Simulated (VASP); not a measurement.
Computed with PBE GGA with D3 dispersion (Becke-Johnson damping), VASP's PBE PAW potentials (set 64) (plane waves; VASP 6.6.1).

The input files of a VASP run:

### INCAR
```
ALGO = Normal
EDIFF = 1E-7
ENCUT = 520
GGA = PE
ISIF = 2
ISMEAR = 0
IVDW = 12
LASPH = .True.
LCHARG = .False.
LREAL = .False.
LWAVE = .False.
NELM = 100
PREC = Accurate
SIGMA = 0.05
SYSTEM = Be2C
```

POSCAR:
```
Be2C
1.0
  0.0000000000   2.1168596472   2.1168596472
  2.1168596472   0.0000000000   2.1168596472
  2.1168596472   2.1168596472   0.0000000000
Be C
2 1
Cart
  1.0584298236   1.0584298236   1.0584298236
  3.1752894708   3.1752894708   3.1752894708
  0.0000000000   0.0000000000   0.0000000000
```

KPOINTS:
```
Automatic mesh
0
Gamma
9 9 9
0 0 0
```

POTCAR, in this order: Be C (PBE.64 set). Program: vasp_std.

The run wrote:

File OSZICAR:
```
       N       E                     dE             d eps       ncg     rms          rms(c)
DAV:   1     0.587972482804E+01    0.58797E+01   -0.41863E+03   560   0.920E+02
DAV:   2    -0.182229617219E+02   -0.24103E+02   -0.23181E+02   904   0.132E+02
DAV:   3    -0.185802221054E+02   -0.35726E+00   -0.35726E+00   648   0.174E+01
DAV:   4    -0.185819163020E+02   -0.16942E-02   -0.16942E-02   936   0.131E+00
DAV:   5    -0.185819167739E+02   -0.47195E-06   -0.47195E-06   656   0.162E-02    0.557E+00
DAV:   6    -0.174745268167E+02    0.11074E+01   -0.40761E+00   568   0.116E+01    0.230E+00
DAV:   7    -0.174037501440E+02    0.70777E-01   -0.19864E-01   856   0.363E+00    0.132E+00
DAV:   8    -0.173936747407E+02    0.10075E-01   -0.10825E-02   568   0.158E+00    0.140E-01
DAV:   9    -0.173937177615E+02   -0.43021E-04   -0.63020E-05   896   0.771E-02    0.107E-01
DAV:  10    -0.173937549326E+02   -0.37171E-04   -0.11133E-04   608   0.972E-02    0.108E-02
DAV:  11    -0.173937516683E+02    0.32643E-05   -0.26747E-05   640   0.300E-02    0.222E-03
DAV:  12    -0.173937516059E+02    0.62415E-07   -0.67838E-07   680   0.831E-03
   1 F= -.18396080E+02 E0= -.18396080E+02  d E =-.129044E-12
```

OUTCAR:
```
------------------------ aborting loop because EDIFF is reached ----------------------------------------
 Edisp (eV)   -1.00233
  FORCE on cell =-STRESS in cart. coord.  units (eV):
  Direction    XX          YY          ZZ          XY          YZ          ZX
  --------------------------------------------------------------------------------------
  Total       0.81789     0.81789     0.81789     0.00000     0.00000     0.00000
  in kB      69.07121    69.07121    69.07121     0.00000     0.00000     0.00000
  external pressure =       69.07 kB  Pullay stress =        0.00 kB
  volume of cell :       18.97
      direct lattice vectors                 reciprocal lattice vectors
     0.000000000  2.116859647  2.116859647    -0.236198938  0.236198938  0.236198938
     2.116859647  0.000000000  2.116859647     0.236198938 -0.236198938  0.236198938
     2.116859647  2.116859647  0.000000000     0.236198938  0.236198938 -0.236198938
  FREE ENERGIE OF THE ION-ELECTRON SYSTEM (eV)
  ---------------------------------------------------
  free  energy   TOTEN  =       -18.3960800688 eV

  energy  without entropy=      -18.3960800688  energy(sigma->0) =      -18.39608007
```
(Selected blocks of OUTCAR.)

The compound is Be2C in the antifluorite structure. This cell is one point of a volume scan, at 0.97 of the reference volume.
